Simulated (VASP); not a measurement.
Computed with PBE GGA, VASP's PBE PAW potentials (set 64) (plane waves; VASP).

Input for VASP

**KPOINTS**
```
Automatic
0
Gamma
 7 7 1
```

**POSCAR**
```
Mo(111) slab
1
    4.4746060322     0.0000000000    -0.0000000000
   -2.2373025139     3.8751219071    -0.0000000000
    0.0000000000    -0.0000000000    29.6807826980
Mo
16
Direct
  0.0000000000   0.0000000000   0.2777281534
  0.6666670000   0.3333330000   0.3019303918
  0.3333330000   0.6666670000   0.3250862828
  0.0000000000   0.0000000000   0.3609636099
  0.6666670000   0.3333330000   0.3902462275
  0.3333330000   0.6666670000   0.4231011691
  0.0000000000   0.0000000000   0.4534941766
  0.6666670000   0.3333330000   0.4851558705
  0.3333330000   0.6666670000   0.5148441295
  0.0000000000   0.0000000000   0.5465058234
  0.6666670000   0.3333330000   0.5768988309
  0.3333330000   0.6666670000   0.6097537725
  0.0000000000   0.0000000000   0.6390363901
  0.6666670000   0.3333330000   0.6749137172
  0.3333330000   0.6666670000   0.6980696082
  0.0000000000   0.0000000000   0.7222718466
```

### INCAR
```
! general
SYSTEM  = Mo(111) slab
PREC    = Normal
ENCUT   = 400
LREAL   = .FALSE.
LASPH   = .TRUE.

! electronic loop
EDIFF   = 1E-5
NELM    = 100
NELMIN  = 4
ALGO    = Normal
LMAXMIX = 4

! smearing
ISMEAR  = 1
SIGMA   = 0.1

! functional
GGA     = PE

! ions
IBRION  = 2
NSW     = 120
ISIF    = 2
EDIFFG  = -0.03

! output
LWAVE   = .TRUE.
LCHARG  = .FALSE.

! other
LDIPOL  = .TRUE.
IDIPOL  = 3
DIPOL   = 0.5 0.5 0.5
```

POTCAR, in this order: Mo_sv (PBE.64 set). Program: vasp_std.

Output

File OUTCAR:
```
 ion  position               nearest neighbor table
   1  0.000  0.000  0.278-   4 2.47   2 2.68   2 2.68   2 2.68   3 2.94   3 2.94   3 2.94
   2  0.667  0.333  0.302-   5 2.62   3 2.67   3 2.67   3 2.67   1 2.68   1 2.68   1 2.68   4 3.12
                             4 3.12   4 3.12
   3  0.333  0.667  0.325-   2 2.67   2 2.67   2 2.67   4 2.79   4 2.79   4 2.79   6 2.91   1 2.94
                             1 2.94   1 2.94   5 3.23   5 3.23   5 3.23
   4  0.000  0.000  0.361-   1 2.47   5 2.73   5 2.73   5 2.73   7 2.75   3 2.79   3 2.79   3 2.79
                             2 3.12   2 3.12   2 3.12   6 3.17   6 3.17   6 3.17
   5  0.667  0.333  0.390-   2 2.62   4 2.73   4 2.73   4 2.73   6 2.76   6 2.76   6 2.76   8 2.82
                             7 3.19   7 3.19   7 3.19   3 3.23   3 3.23   3 3.23
   6  0.333  0.667  0.423-   9 2.72   7 2.74   7 2.74   7 2.74   5 2.76   5 2.76   5 2.76   3 2.91
                             8 3.17   8 3.17   8 3.17   4 3.17   4 3.17   4 3.17
   7  0.000  0.000  0.453-   6 2.74   6 2.74   6 2.74   4 2.75   8 2.75   8 2.75   8 2.75  10 2.76
                             9 3.16   9 3.16   9 3.16   5 3.19   5 3.19   5 3.19
   8  0.667  0.333  0.485-  11 2.72   9 2.73   9 2.73   9 2.73   7 2.75   7 2.75   7 2.75   5 2.82
                            10 3.16  10 3.16  10 3.16   6 3.17   6 3.17   6 3.17
   9  0.333  0.667  0.515-   6 2.72   8 2.73   8 2.73   8 2.73  10 2.75  10 2.75  10 2.75  12 2.82
                             7 3.16   7 3.16   7 3.16  11 3.17  11 3.17  11 3.17
  10  0.000  0.000  0.547-  11 2.74  11 2.74  11 2.74  13 2.75   9 2.75   9 2.75   9 2.75   7 2.76
                             8 3.16   8 3.16   8 3.16  12 3.19  12 3.19  12 3.19
  11  0.667  0.333  0.577-   8 2.72  10 2.74  10 2.74  10 2.74  12 2.76  12 2.76  12 2.76  14 2.91
                             9 3.17   9 3.17   9 3.17  13 3.17  13 3.17  13 3.17
  12  0.333  0.667  0.610-  15 2.62  13 2.73  13 2.73  13 2.73  11 2.76  11 2.76  11 2.76   9 2.82
                            10 3.19  10 3.19  10 3.19  14 3.23  14 3.23  14 3.23
  13  0.000  0.000  0.639-  16 2.47  12 2.73  12 2.73  12 2.73  10 2.75  14 2.79  14 2.79  14 2.79
                            15 3.12  15 3.12  15 3.12  11 3.17  11 3.17  11 3.17
  14  0.667  0.333  0.675-  15 2.67  15 2.67  15 2.67  13 2.79  13 2.79  13 2.79  11 2.91  16 2.94
                            16 2.94  16 2.94  12 3.23  12 3.23  12 3.23
  15  0.333  0.667  0.698-  12 2.62  14 2.67  14 2.67  14 2.67  16 2.68  16 2.68  16 2.68  13 3.12
                            13 3.12  13 3.12
  16  0.000  0.000  0.722-  13 2.47  15 2.68  15 2.68  15 2.68  14 2.94  14 2.94  14 2.94
  LATTYP: Found a hexagonal cell.
 ALAT       =     4.4746060322
 C/A-ratio  =     6.6331611061
 Subroutine PRICEL returns:
 Original cell was already a primitive cell.
 Subroutine GETGRP returns: Found 12 space group operations
The static configuration has the point symmetry D_3d.
The dynamic configuration has the point symmetry D_3d.
 Subroutine INISYM returns: Found 12 space group operations
 Subroutine IBZKPT returns following result:
 Found      8 irreducible k-points:

 Following reciprocal coordinates:
            Coordinates               Weight
  0.000000  0.000000  0.000000      1.000000
  0.142857  0.000000  0.000000      6.000000
  0.285714  0.000000  0.000000      6.000000
  0.428571  0.000000  0.000000      6.000000
  0.142857  0.142857  0.000000      6.000000
  0.285714  0.142857  0.000000     12.000000
  0.428571  0.142857  0.000000      6.000000
  0.285714  0.285714  0.000000      6.000000
   k-points           NKPTS =      8   k-points in BZ     NKDIM =      8   number of bands    NBANDS=    134
   number of dos      NEDOS =    301   number of ions     NIONS =     16
   total plane-waves  NPLWV =  86400
   dimension x,y,z NGX =    24 NGY =   24 NGZ =  150
   dimension x,y,z NGXF=    48 NGYF=   48 NGZF=  300
   ions per type =              16
   PREC   = normal    normal or accurate (medium, high low for compatibility)
   ISTART =      0    job   : 0-new  1-cont  2-samecut
   ICHARG =      2    charge: 1-file 2-atom 10-const
   ISPIN  =      1    spin polarized calculation?
   LNONCOLLINEAR =      F non collinear calculations
   LSORBIT =      F    spin-orbit coupling
   INIWAV =      1    electr: 0-lowe 1-rand  2-diag
   ENCUT  =  400.0 eV  29.40 Ry    5.42 a.u.   7.30  7.30 48.40*2*pi/ulx,y,z
   NELM   =    100;   NELMIN=  4; NELMDL= -5     # of ELM steps
   EDIFF  = 0.1E-04   stopping-criterion for ELM
   LREAL  =      F    real-space projection
   NLSPLINE    = F    spline interpolate recip. space projectors
   LMAXMIX     =    4 max onsite mixed and CHGCAR
   VOSKOWN=      0    Vosko Wilk Nusair interpolation
   EDIFFG = -.3E-01   stopping-criterion for IOM
   NSW    =    120    number of steps for IOM
...
```

File OSZICAR:
```
...
DAV:  31    -0.168526425889E+03   -0.15757E-04   -0.89614E-07  1352   0.230E-03    0.205E-03
DAV:  32    -0.168526429672E+03   -0.37839E-05   -0.37124E-07  1288   0.216E-03
   1 F= -.16852643E+03 E0= -.16852819E+03  d E =-.168526E+03
       N       E                     dE             d eps       ncg     rms          rms(c)
DAV:   1    -0.168523638302E+03    0.27876E-02   -0.21247E+00  2144   0.623E+00    0.286E-01
DAV:   2    -0.168531038576E+03   -0.74003E-02   -0.73547E-02  2528   0.101E+00    0.224E-01
DAV:   3    -0.168532306471E+03   -0.12679E-02   -0.97234E-03  2856   0.551E-01    0.236E-01
DAV:   4    -0.168530598214E+03    0.17083E-02   -0.65344E-03  2920   0.476E-01    0.103E-01
DAV:   5    -0.168530495363E+03    0.10285E-03   -0.20116E-03  2856   0.260E-01    0.991E-02
DAV:   6    -0.168530337087E+03    0.15828E-03   -0.73370E-04  2808   0.143E-01    0.250E-02
DAV:   7    -0.168530334759E+03    0.23279E-05   -0.98150E-05  2304   0.420E-02
   2 F= -.16853033E+03 E0= -.16853185E+03  d E =-.390509E-02
       N       E                     dE             d eps       ncg     rms          rms(c)
DAV:   1    -0.168529950655E+03    0.38643E-03   -0.23962E-01  2184   0.209E+00    0.971E-02
DAV:   2    -0.168530773979E+03   -0.82332E-03   -0.82235E-03  2528   0.335E-01    0.759E-02
DAV:   3    -0.168530917144E+03   -0.14317E-03   -0.10817E-03  2816   0.182E-01    0.788E-02
DAV:   4    -0.168530738279E+03    0.17887E-03   -0.76024E-04  2800   0.160E-01    0.365E-02
DAV:   5    -0.168530720803E+03    0.17476E-04   -0.23000E-04  2344   0.897E-02    0.332E-02
DAV:   6    -0.168530706093E+03    0.14710E-04   -0.85690E-05  2248   0.493E-02    0.931E-03
DAV:   7    -0.168530705536E+03    0.55769E-06   -0.96004E-06  1408   0.159E-02
   3 F= -.16853071E+03 E0= -.16853215E+03  d E =-.427586E-02
       N       E                     dE             d eps       ncg     rms          rms(c)
DAV:   1    -0.168529686060E+03    0.10200E-02   -0.88610E-01  2184   0.399E+00    0.170E-01
DAV:   2    -0.168532763975E+03   -0.30779E-02   -0.27849E-02  2300   0.670E-01    0.125E-01
DAV:   3    -0.168533385821E+03   -0.62185E-03   -0.54214E-03  2920   0.414E-01    0.160E-01
DAV:   4    -0.168532374140E+03    0.10117E-02   -0.20636E-03  2896   0.265E-01    0.441E-02
DAV:   5    -0.168532417901E+03   -0.43762E-04   -0.36183E-04  2680   0.782E-02    0.459E-02
DAV:   6    -0.168532404707E+03    0.13194E-04   -0.14887E-04  2560   0.587E-02    0.144E-02
DAV:   7    -0.168532406139E+03   -0.14316E-05   -0.31218E-05  1936   0.315E-02
   4 F= -.16853241E+03 E0= -.16853394E+03  d E =-.170060E-02
       N       E                     dE             d eps       ncg     rms          rms(c)
DAV:   1    -0.168513630331E+03    0.18774E-01   -0.67818E+00  2184   0.110E+01    0.468E-01
DAV:   2    -0.168537315938E+03   -0.23686E-01   -0.21377E-01  2300   0.186E+00    0.344E-01
DAV:   3    -0.168542114030E+03   -0.47981E-02   -0.40095E-02  2912   0.116E+00    0.444E-01
DAV:   4    -0.168534349425E+03    0.77646E-02   -0.15475E-02  2960   0.719E-01    0.122E-01
DAV:   5    -0.168534622575E+03   -0.27315E-03   -0.27200E-03  2792   0.215E-01    0.126E-01
DAV:   6    -0.168534505774E+03    0.11680E-03   -0.11054E-03  2792   0.158E-01    0.397E-02
DAV:   7    -0.168534513361E+03   -0.75865E-05   -0.25032E-04  2824   0.848E-02    0.368E-02
DAV:   8    -0.168534488917E+03    0.24443E-04   -0.11960E-04  2280   0.522E-02    0.970E-03
DAV:   9    -0.168534488269E+03    0.64886E-06   -0.11623E-05  1480   0.182E-02
   5 F= -.16853449E+03 E0= -.16853628E+03  d E =-.378273E-02
       N       E                     dE             d eps       ncg     rms          rms(c)
DAV:   1    -0.168533162206E+03    0.13267E-02   -0.84605E-01  2150   0.387E+00    0.151E-01
DAV:   2    -0.168535982707E+03   -0.28205E-02   -0.26582E-02  2180   0.644E-01    0.123E-01
DAV:   3    -0.168536372777E+03   -0.39007E-03   -0.39051E-03  2882   0.339E-01    0.137E-01
DAV:   4    -0.168535719782E+03    0.65300E-03   -0.15493E-03  2928   0.233E-01    0.505E-02
DAV:   5    -0.168535785994E+03   -0.66212E-04   -0.43024E-04  2730   0.110E-01    0.508E-02
DAV:   6    -0.168535747330E+03    0.38664E-04   -0.25364E-04  2760   0.865E-02    0.119E-02
DAV:   7    -0.168535748361E+03   -0.10304E-05   -0.17824E-05  1682   0.196E-02
   6 F= -.16853575E+03 E0= -.16853755E+03  d E =-.126009E-02
       N       E                     dE             d eps       ncg     rms          rms(c)
DAV:   1    -0.168516347119E+03    0.19400E-01   -0.69054E+00  2144   0.111E+01    0.439E-01
DAV:   2    -0.168539454126E+03   -0.23107E-01   -0.21874E-01  2168   0.183E+00    0.344E-01
DAV:   3    -0.168543140244E+03   -0.36861E-02   -0.31093E-02  2880   0.976E-01    0.395E-01
DAV:   4    -0.168537535032E+03    0.56052E-02   -0.13212E-02  2952   0.673E-01    0.143E-01
DAV:   5    -0.168537952636E+03   -0.41760E-03   -0.34306E-03  2858   0.318E-01    0.143E-01
DAV:   6    -0.168537608277E+03    0.34436E-03   -0.20014E-03  2824   0.243E-01    0.336E-02
DAV:   7    -0.168537616710E+03   -0.84328E-05   -0.15510E-04  2634   0.533E-02    0.218E-02
DAV:   8    -0.168537611791E+03    0.49191E-05   -0.36219E-05  1960   0.323E-02
   7 F= -.16853761E+03 E0= -.16853945E+03  d E =-.312352E-02
       N       E                     dE             d eps       ncg     rms          rms(c)
DAV:   1    -0.168536217585E+03    0.13991E-02   -0.47637E-01  2156   0.291E+00    0.114E-01
DAV:   2    -0.168537801899E+03   -0.15843E-02   -0.14909E-02  2204   0.483E-01    0.931E-02
DAV:   3    -0.168538018473E+03   -0.21657E-03   -0.21347E-03  2888   0.255E-01    0.102E-01
DAV:   4    -0.168537655615E+03    0.36286E-03   -0.83947E-04  2888   0.175E-01    0.386E-02
DAV:   5    -0.168537692959E+03   -0.37344E-04   -0.24494E-04  2482   0.833E-02    0.383E-02
DAV:   6    -0.168537672837E+03    0.20122E-04   -0.14483E-04  2640   0.655E-02    0.904E-03
DAV:   7    -0.168537673564E+03   -0.72695E-06   -0.97186E-06  1504   0.156E-02
   8 F= -.16853767E+03 E0= -.16853952E+03  d E =-.318530E-02
       N       E                     dE             d eps       ncg     rms          rms(c)
DAV:   1    -0.168537586256E+03    0.86581E-04   -0.29875E-02  2168   0.729E-01    0.293E-02
DAV:   2    -0.168537681126E+03   -0.94870E-04   -0.94157E-04  2192   0.120E-01    0.221E-02
DAV:   3    -0.168537697956E+03   -0.16830E-04   -0.12683E-04  2440   0.600E-02    0.264E-02
DAV:   4    -0.168537675048E+03    0.22908E-04   -0.56784E-05  2048   0.459E-02    0.100E-02
DAV:   5    -0.168537678204E+03   -0.31561E-05   -0.14353E-05  1720   0.215E-02
   9 F= -.16853768E+03 E0= -.16853952E+03  d E =-.318994E-02
       N       E                     dE             d eps       ncg     rms          rms(c)
DAV:   1    -0.168537654994E+03    0.20054E-04   -0.74429E-03  2168   0.364E-01    0.137E-02
DAV:   2    -0.168537680644E+03   -0.25650E-04   -0.23402E-04  2184   0.615E-02    0.126E-02
DAV:   3    -0.168537681906E+03   -0.12616E-05   -0.29792E-05  1976   0.329E-02    0.111E-02
DAV:   4    -0.168537677490E+03    0.44161E-05   -0.89136E-06  1648   0.208E-02
  10 F= -.16853768E+03 E0= -.16853952E+03  d E =-.318922E-02
       N       E                     dE             d eps       ncg     rms          rms(c)
DAV:   1    -0.168537131767E+03    0.55014E-03   -0.27897E-01  2172   0.220E+00    0.894E-02
DAV:   2    -0.168537996094E+03   -0.86433E-03   -0.84121E-03  2308   0.355E-01    0.606E-02
DAV:   3    -0.168538198337E+03   -0.20224E-03   -0.12225E-03  2856   0.188E-01    0.799E-02
DAV:   4    -0.168537948008E+03    0.25033E-03   -0.63779E-04  2816   0.148E-01    0.251E-02
DAV:   5    -0.168537958466E+03   -0.10459E-04   -0.12408E-04  2304   0.592E-02    0.278E-02
DAV:   6    -0.168537949300E+03    0.91662E-05   -0.53135E-05  2176   0.406E-02
  11 F= -.16853795E+03 E0= -.16853982E+03  d E =-.271810E-03
```

**OUTCAR**
```
------------------------ aborting loop because EDIFF is reached ----------------------------------------
  FORCE on cell =-STRESS in cart. coord.  units (eV):
  Direction    XX          YY          ZZ          XY          YZ          ZX
  --------------------------------------------------------------------------------------
  Total       -5.5152102     -5.5152085     -1.6273069     -0.0000007      0.0000000     -0.0000000
  in kB      -17.1694795    -17.1694743     -5.0659922     -0.0000022      0.0000000     -0.0000000
  external PRESSURE =     -13.1349820 kB  Pullay stress =       0.0000000 kB
  volume of cell :      514.65
      direct lattice vectors                 reciprocal lattice vectors
     4.474606032  0.000000000  0.000000000     0.223483362  0.129028170  0.000000000
    -2.237302514  3.875121907  0.000000000     0.000000000  0.258056398  0.000000000
     0.000000000  0.000000000 29.680782698     0.000000000  0.000000000  0.033691834
 POSITION                                       TOTAL-FORCE (eV/Angst)
 -----------------------------------------------------------------------------------
      0.00000      0.00000      8.28087         0.000000     -0.000000     -0.006928
      2.23731      1.29171      8.98918        -0.000000     -0.000000     -0.004919
     -0.00000      2.58342      9.67478         0.000000     -0.000000      0.007309
      0.00000      0.00000     10.73992         0.000000     -0.000000     -0.008331
      2.23731      1.29171     11.61448         0.000000     -0.000000      0.000492
     -0.00000      2.58342     12.57658         0.000000     -0.000000     -0.006124
      0.00000      0.00000     13.47713         0.000000     -0.000000      0.000311
      2.23731      1.29171     14.40437        -0.000000      0.000000      0.001391
     -0.00000      2.58342     15.27641        -0.000000      0.000000     -0.001391
      0.00000      0.00000     16.20365        -0.000000      0.000000     -0.000311
      2.23731      1.29171     17.10421        -0.000000      0.000000      0.006124
     -0.00000      2.58342     18.06631        -0.000000      0.000000     -0.000492
      0.00000      0.00000     18.94086        -0.000000      0.000000      0.008331
      2.23731      1.29171     20.00600        -0.000000      0.000000     -0.007309
     -0.00000      2.58342     20.69160         0.000000      0.000000      0.004919
      0.00000      0.00000     21.39991        -0.000000      0.000000      0.006928
 -----------------------------------------------------------------------------------
    total drift:                                0.000000     -0.000000      0.000000
  FREE ENERGIE OF THE ION-ELECTRON SYSTEM (eV)
  ---------------------------------------------------
  free  energy   TOTEN  =      -168.5379493000 eV

  energy  without entropy=     -168.5435542865  energy(sigma->0) =     -168.53981763

 reached required accuracy - stopping structural energy minimisation
```
(Selected blocks of OUTCAR.)

File CONTCAR:
```
Mo(111) slab
   1.00000000000000
     4.4746060321999996    0.0000000000000000    0.0000000000000000
    -2.2373025139000000    3.8751219071000000    0.0000000000000000
     0.0000000000000000    0.0000000000000000   29.6807826980000016
  Mo
    16
Direct
     0.0000000000000000    0.0000000000000000    0.2789978374399905
     0.6666669999999968    0.3333330000000032    0.3028619285667744
     0.3333330000000032    0.6666669999999968    0.3259610364710432
     0.0000000000000000    0.0000000000000000    0.3618476054033493
     0.6666669999999968    0.3333330000000032    0.3913129801523057
     0.3333330000000032    0.6666669999999968    0.4237278874025766
     0.0000000000000000    0.0000000000000000    0.4540693473445205
     0.6666669999999968    0.3333330000000032    0.4853096618697859
     0.3333330000000032    0.6666669999999968    0.5146903381302140
     0.0000000000000000    0.0000000000000000    0.5459306526554795
     0.6666669999999968    0.3333330000000032    0.5762721125974234
     0.3333330000000032    0.6666669999999968    0.6086870198476944
     0.0000000000000000    0.0000000000000000    0.6381523945966506
     0.6666669999999968    0.3333330000000032    0.6740389635289569
     0.3333330000000032    0.6666669999999968    0.6971380714332257
     0.0000000000000000    0.0000000000000000    0.7210021625600097
```

File OUTCAR:
```
 val. band max:        3.9789333457   @ k =   0.2857   0.2857   0.0000

 cond. band min:       4.0802130121   @ k =   0.2857   0.0000   0.0000


 Fermi energy:         4.0709560834

 k-point     1 :       0.0000    0.0000    0.0000
  band No.  band energies     occupation
      1     -57.1705      2.00000
      2     -57.1202      2.00000
      3     -57.0791      2.00000
      4     -57.0063      2.00000
      5     -56.9640      2.00000
      6     -56.9372      2.00000
      7     -56.9220      2.00000
      8     -56.8989      2.00000
      9     -56.8715      2.00000
     10     -56.8561      2.00000
     11     -56.8105      2.00000
     12     -56.7727      2.00000
     13     -56.7456      2.00000
     14     -56.7455      2.00000
     15     -56.5753      2.00000
     16     -56.5752      2.00000
     17     -31.6837      2.00000
     18     -31.6419      2.00000
     19     -31.4736      2.00000
     20     -31.4545      2.00000
     21     -31.4545      2.00000
     22     -31.4355      2.00000
     23     -31.4355      2.00000
     24     -31.4293      2.00000
     25     -31.4122      2.00000
     26     -31.4121      2.00000
     27     -31.4051      2.00000
     28     -31.4051      2.00000
     29     -31.3768      2.00000
     30     -31.3768      2.00000
     31     -31.3414      2.00000
     32     -31.3414      2.00000
     33     -31.2543      2.00000
     34     -31.2515      2.00000
     35     -31.2515      2.00000
     36     -31.2369      2.00000
     37     -31.2166      2.00000
     38     -31.1156      2.00000
     39     -31.1156      2.00000
     40     -31.0294      2.00000
     41     -31.0294      2.00000
     42     -30.9938      2.00000
     43     -30.9456      2.00000
     44     -30.9094      2.00000
     45     -30.9094      2.00000
     46     -30.8532      2.00000
     47     -30.7808      2.00000
     48     -30.7695      2.00000
     49     -30.7695      2.00000
     50     -30.7059      2.00000
     51     -30.6467      2.00000
...
```

The cell is a thin slab with vacuum, built from Mo (bcc): (111) face.
